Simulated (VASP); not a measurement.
```
Cs
1.0
   -2.97730     2.98911     3.13405
    2.97730    -2.98911     3.13405
    2.97730     2.98911    -3.13405
Cs
1
Cartesian
  0.00000   0.00000   0.00000
```

The base run (VASP): PBE GGA, plane waves, VASP's PBE PAW potentials (set 64). Settings: 400 eV cut-off, 8×8×8 Γ-centred mesh, first-order Methfessel-Paxton smearing of 0.10 eV, potentials Cs_sv.

The k-mesh is varied, both in its spacing (KSPACING) and in whether it is centred on Γ (KGAMMA), so the rows don't show the effect of spacing alone; ΔE counts from the most expensive setting. The base run took about 20 core-seconds. Times come from single runs on busy shared machines, so they are rough: good to a factor of about 2.

Pressures at a finite cut-off, here 400 eV, hold a Pulay part, which wasn't tested here.

```
setting                                                 cost over the base run  electronic steps  ΔE (meV/atom)  pressure (GPa)
------------------------------------------------------  ----------------------  ----------------  -------------  --------------
KGAMMA = .FALSE., KSPACING = 0.6, KPOINTS file removed               about 1/5                10          -81.2            0.01
KGAMMA = .TRUE., KSPACING = 0.5, KPOINTS file removed                about 1/4                10          -81.2            0.01
KGAMMA = .FALSE., KSPACING = 0.4, KPOINTS file removed               about 1/4                10            1.3            0.10
KGAMMA = .TRUE., KSPACING = 0.25, KPOINTS file removed    within a factor of 2                10           11.4            0.10
base run                                                             reference                10            2.7            0.10
KGAMMA = .TRUE., KSPACING = 0.16, KPOINTS file removed    within a factor of 2                10            0.0            0.09
```

Left out are runs that failed, have no time on record or changed the cell.

The crystal is elemental Cs in the bcc structure. The cell was not relaxed at this level, it is distorted from the ideal structure.
